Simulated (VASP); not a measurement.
Level of theory: LDA (Ceperley-Alder, Perdew-Zunger) with spin-orbit coupling, VASP's LDA PAW potentials (set 64) (plane waves; VASP 6.6.1).

VASP input:

INCAR:
```
SYSTEM = VPt
PREC = Accurate; ENCUT = 300; LREAL = .FALSE.
LASPH = .TRUE.
EDIFF = 1E-6; NELM = 100; ALGO = Normal
LMAXMIX = 6
ISMEAR = 0; SIGMA = 0.136
GGA_COMPAT = .FALSE.
MAGMOM = 6*0.0; LSORBIT = .TRUE.; LNONCOLLINEAR = .TRUE.
ISIF = 2
LWAVE = .FALSE.; LCHARG = .FALSE.; LORBIT = 11
```

File POSCAR:
```
VPt
7.785160
  0.3450500696   0.0000000000   0.0000000000
  0.0000000000   0.3450500696   0.0000000000
  0.0000000000   0.0000000000   0.5000000000
V Pt
1 1
Cart
  0.1627884119   0.1596077404   0.2541795000
  0.0097366229   0.0129172944  -0.0041795000
```

**KPOINTS**
```
Automatic mesh
0
Gamma
8 8 6
0 0 0
```

POTCAR, in this order: V_sv Pt (LDA.64 set). Program: vasp_ncl.

What VASP printed:

### OUTCAR
```
 ion  position               nearest neighbor table
   1  0.472  0.463  0.508-   2 2.50   2 2.60   2 2.66   2 2.71   2 2.75   2 2.80   2 2.86   2 2.94
  LATTYP: Found a simple tetragonal cell.
 ALAT       =     2.6862700000
 C/A-ratio  =     1.4490650605
 Subroutine PRICEL returns:
 Original cell was already a primitive cell.
 Subroutine GETGRP returns: Found  1 space group operations
The static configuration has the point symmetry C_1 .
The dynamic configuration has the point symmetry C_1 .
The overall configuration has the point symmetry C_1 .
 Subroutine INISYM returns: Found  1 space group operations
 Subroutine IBZKPT returns following result:
 Found    384 irreducible k-points:

 Following reciprocal coordinates:
            Coordinates               Weight
  0.000000  0.000000  0.000000      1.000000
  0.125000  0.000000  0.000000      1.000000
 -0.125000  0.000000  0.000000      1.000000
  0.000000  0.125000  0.000000      1.000000
  0.000000 -0.125000  0.000000      1.000000
  0.250000  0.000000  0.000000      1.000000
 -0.250000  0.000000  0.000000      1.000000
  0.000000  0.250000  0.000000      1.000000
  0.000000 -0.250000  0.000000      1.000000
  0.375000  0.000000  0.000000      1.000000
 -0.375000  0.000000  0.000000      1.000000
  0.000000  0.375000  0.000000      1.000000
  0.000000 -0.375000  0.000000      1.000000
  0.500000  0.000000  0.000000      1.000000
  0.000000  0.500000  0.000000      1.000000
  0.125000  0.125000  0.000000      1.000000
 -0.125000 -0.125000  0.000000      1.000000
 -0.125000  0.125000  0.000000      1.000000
  0.125000 -0.125000  0.000000      1.000000
  0.250000  0.125000  0.000000      1.000000
 -0.250000 -0.125000  0.000000      1.000000
 -0.125000  0.250000  0.000000      1.000000
  0.125000 -0.250000  0.000000      1.000000
 -0.250000  0.125000  0.000000      1.000000
  0.250000 -0.125000  0.000000      1.000000
  0.125000  0.250000  0.000000      1.000000
 -0.125000 -0.250000  0.000000      1.000000
  0.375000  0.125000  0.000000      1.000000
 -0.375000 -0.125000  0.000000      1.000000
 -0.125000  0.375000  0.000000      1.000000
  0.125000 -0.375000  0.000000      1.000000
 -0.375000  0.125000  0.000000      1.000000
  0.375000 -0.125000  0.000000      1.000000
  0.125000  0.375000  0.000000      1.000000
 -0.125000 -0.375000  0.000000      1.000000
  0.500000  0.125000  0.000000      1.000000
  0.500000 -0.125000  0.000000      1.000000
 -0.125000  0.500000  0.000000      1.000000
  0.125000  0.500000  0.000000      1.000000
  0.250000  0.250000  0.000000      1.000000
   k-points           NKPTS =    384   k-points in BZ     NKDIM =    384   number of bands    NBANDS=     30
   number of dos      NEDOS =    301   number of ions     NIONS =      2
   total plane-waves  NPLWV =   6144
   dimension x,y,z NGX =    16 NGY =   16 NGZ =   24
   dimension x,y,z NGXF=    32 NGYF=   32 NGZF=   48
   ions per type =               1   1
   PREC   = accura    normal or accurate (medium, high low for compatibility)
   ISTART =      0    job   : 0-new  1-cont  2-samecut
   ICHARG =      2    charge: 1-file 2-atom 10-const
   ISPIN  =      1    spin polarized calculation?
   LNONCOLLINEAR =      T non collinear calculations
   LSORBIT =      T    spin-orbit coupling
   INIWAV =      1    electr: 0-lowe 1-rand  2-diag
   ENCUT  =  300.0 eV  22.05 Ry    4.70 a.u.   3.79  3.79  5.50*2*pi/ulx,y,z
   NELM   =    100;   NELMIN=  2; NELMDL= -5     # of ELM steps
   EDIFF  = 0.1E-05   stopping-criterion for ELM
   LREAL  =      F    real-space projection
   NLSPLINE    = F    spline interpolate recip. space projectors
...
```

**OSZICAR**
```
       N       E                     dE             d eps       ncg     rms          rms(c)
DAV:   1     0.191460988547E+03    0.19146E+03   -0.97874E+03 25920   0.111E+03
DAV:   2    -0.114231636055E+02   -0.20288E+03   -0.19234E+03 25024   0.395E+02
DAV:   3    -0.208253803633E+02   -0.94022E+01   -0.89882E+01 29260   0.882E+01
DAV:   4    -0.209774049495E+02   -0.15202E+00   -0.15148E+00 25264   0.108E+01
DAV:   5    -0.209796939917E+02   -0.22890E-02   -0.22886E-02 25904   0.142E+00    0.216E+01
DAV:   6    -0.191817967331E+02    0.17979E+01   -0.91655E+00 25842   0.345E+01    0.598E+00
DAV:   7    -0.192421221857E+02   -0.60325E-01   -0.38212E+00 27112   0.233E+01    0.706E+00
DAV:   8    -0.188607863156E+02    0.38134E+00   -0.11476E+00 27160   0.120E+01    0.189E+00
DAV:   9    -0.188511263707E+02    0.96599E-02   -0.38612E-02 26828   0.161E+00    0.953E-01
DAV:  10    -0.188475856074E+02    0.35408E-02   -0.24507E-03 26018   0.600E-01    0.183E-01
DAV:  11    -0.188472842884E+02    0.30132E-03   -0.89993E-04 27232   0.386E-01    0.557E-02
DAV:  12    -0.188472823593E+02    0.19291E-05   -0.48960E-05 25098   0.883E-02    0.150E-02
DAV:  13    -0.188472827435E+02   -0.38426E-06   -0.19087E-06 21642   0.142E-02
   1 F= -.18847283E+02 E0= -.18844139E+02  d E =-.628677E-02  mag=    -0.0000     0.0000     0.0000
```

File OUTCAR:
```
------------------------ aborting loop because EDIFF is reached ----------------------------------------
  FORCE on cell =-STRESS in cart. coord.  units (eV):
  Direction    XX          YY          ZZ          XY          YZ          ZX
  --------------------------------------------------------------------------------------
  Total       -1.5810088     -1.5419776     -0.7692626      0.2502078     -0.4612714     -0.3621799
  in kB      -90.1795389    -87.9532270    -43.8781525     14.2716613    -26.3105663    -20.6584633
  external PRESSURE =     -74.0036395 kB  Pullay stress =       0.0000000 kB
  volume of cell :       28.09
      direct lattice vectors                 reciprocal lattice vectors
     2.686270000  0.000000000  0.000000000     0.372263399  0.000000000  0.000000000
     0.000000000  2.686270000  0.000000000     0.000000000  0.372263399  0.000000000
     0.000000000  0.000000000  3.892580000     0.000000000  0.000000000  0.256899023
 POSITION                                       TOTAL-FORCE (eV/Angst)
 -----------------------------------------------------------------------------------
      1.26733      1.24257      1.97883         0.661629      0.887115     -0.575312
      0.07580      0.10056      3.86004        -0.661629     -0.887115      0.575312
 -----------------------------------------------------------------------------------
    total drift:                                0.001019     -0.001068     -0.000455
  FREE ENERGIE OF THE ION-ELECTRON SYSTEM (eV)
  ---------------------------------------------------
  free  energy   TOTEN  =       -18.8472827435 eV

  energy  without entropy=      -18.8409959729  energy(sigma->0) =      -18.84413936

 total charge

# of ion       s       p       d       tot
------------------------------------------
    1        2.296   6.214   3.054  11.563
    2        0.781   0.810   7.976   9.568
--------------------------------------------------
tot          3.077   7.024  11.031  21.131

 magnetization (x)

# of ion       s       p       d       tot
------------------------------------------
    1        0.000   0.000   0.000   0.000
    2       -0.000   0.000  -0.000  -0.000
--------------------------------------------------
tot         -0.000   0.000   0.000   0.000

 magnetization (y)

# of ion       s       p       d       tot
------------------------------------------
    1       -0.000  -0.000   0.000  -0.000
    2        0.000  -0.000   0.000   0.000
--------------------------------------------------
tot         -0.000  -0.000   0.000   0.000

 magnetization (z)

# of ion       s       p       d       tot
------------------------------------------
    1       -0.000  -0.000  -0.000  -0.000
    2        0.000  -0.000   0.000   0.000
--------------------------------------------------
tot          0.000  -0.000  -0.000  -0.000

 Ion:    1  E_soc:     -0.0193178

 Ion:    2  E_soc:     -0.7376185
```
(Selected blocks of OUTCAR.)

File OUTCAR:
```
 val. band max:       11.2399318153   @ k =   0.5000   0.5000  -0.1667

 cond. band min:      11.2474911748   @ k =  -0.1250   0.0000   0.0000


 Fermi energy:        11.2412787786

 k-point     1 :       0.0000    0.0000    0.0000
  band No.  band energies     occupation
      1     -52.4259      1.00000
      2     -52.4259      1.00000
      3     -27.1610      1.00000
      4     -27.1610      1.00000
      5     -26.3576      1.00000
      6     -26.3576      1.00000
      7     -26.1103      1.00000
      8     -26.1103      1.00000
      9       1.6754      1.00000
     10       1.6754      1.00000
     11       4.4262      1.00000
     12       4.4262      1.00000
     13       4.6422      1.00000
     14       4.6422      1.00000
     15       7.9313      1.00000
     16       7.9313      1.00000
     17       8.3773      1.00000
     18       8.3773      1.00000
     19       9.8190      1.00000
     20       9.8190      1.00000
     21      10.1172      1.00000
     22      10.1172      1.00000
     23      11.1708      0.76818
     24      11.1708      0.76818
     25      13.0917      0.00000
     26      13.0917      0.00000
     27      13.1236      0.00000
     28      13.1236      0.00000
     29      13.3668      0.00000
     30      13.3668      0.00000

 k-point     2 :       0.1250    0.0000    0.0000
  band No.  band energies     occupation
      1     -52.4170      1.00000
      2     -52.4170      1.00000
      3     -27.1701      1.00000
      4     -27.1696      1.00000
      5     -26.3783      1.00000
      6     -26.3775      1.00000
      7     -26.1406      1.00000
      8     -26.1393      1.00000
      9       2.1098      1.00000
     10       2.1130      1.00000
     11       4.6618      1.00000
     12       4.6693      1.00000
     13       4.9116      1.00000
     14       4.9176      1.00000
     15       7.6294      1.00000
     16       7.6612      1.00000
     17       8.3093      1.00000
     18       8.3574      1.00000
...
```

At this cut-off the stress carries a Pulay error, which pulls relaxed volumes low.

The structure comes from a computed database's VPt entry; how it stands against other phases isn't given here. The cell was not relaxed at this level, atoms are displaced from their ideal sites. The run is one of a series of settings (GGA_COMPAT = .FALSE., LNONCOLLINEAR = .TRUE., LSORBIT = .TRUE., MAGMOM = 0.0 0.0 0.0 0.0 0.0 0.0, program vasp_ncl against the base run), some of them coarse on purpose.
